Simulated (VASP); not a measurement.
An input for the unnamed code (written as the equivalent of a VASP run, and not itself run):

Unnamed-code input:
```yaml
crystal:
  lattice:
    - [0.0000000, 2.8281700, 2.8281700]
    - [2.8281700, 0.0000000, 2.8281700]
    - [2.8281700, 2.8281700, 0.0000000]
  atoms:
    - { symbol: La, position: [0.0000000, 0.0000000, 0.0000000] }
    - { symbol: H, position: [0.7500000, 0.7500000, 0.7500000] }
    - { symbol: H, position: [0.2500000, 0.2500000, 0.2500000] }
kpoints:
  mp_grid: { grid: [9, 9, 9] }
hamiltonian:
  xc: pbe
  pseudopotentials: { kind: paw }
scf:
  occupations: { method: methfessel_paxton, width: 0.1 }
  max_iter: 100
output: { forces: true, stress: true, eigenvalues: true }
```

Translate this input to VASP (INCAR, KPOINTS, POSCAR, choice of POTCAR).

One answer among several that fit: 
### INCAR
```
SYSTEM=LaH2
PREC=Accurate; ENCUT=400; LREAL=.FALSE.
LASPH=.TRUE.
EDIFF=1E-6; NELM=100; ALGO=Normal
LMAXMIX=6
ISMEAR=1; SIGMA=0.1
GGA=PE
ISIF=2
LWAVE=.FALSE.; LCHARG=.FALSE.
```

File KPOINTS:
```
Automatic
0
gamma
9 9 9
```

### POSCAR
```
LaH2
1.0
  0.0000000000   2.8281700000   2.8281700000
  2.8281700000   0.0000000000   2.8281700000
  2.8281700000   2.8281700000   0.0000000000
La H
1 2
Cartesian
  0.0000000000   0.0000000000   0.0000000000
  4.2422550000   4.2422550000   4.2422550000
  1.4140850000   1.4140850000   1.4140850000
```

POTCAR, in this order: La H (PBE.64 set). Program: vasp_std.

Limits of the translation: each code has its own PAW files, so the cut-off isn't converted (ENCUT is set for VASP's; basis.ecutwfc is left out, and the unnamed code then takes the one that its files recommend); the unnamed code stops its SCF on the density residual and VASP on the energy change (EDIFF).

The structure comes from a computed database's LaH2 entry (Fm-3m); how it stands against other phases isn't given here. The cell was not relaxed at this level.
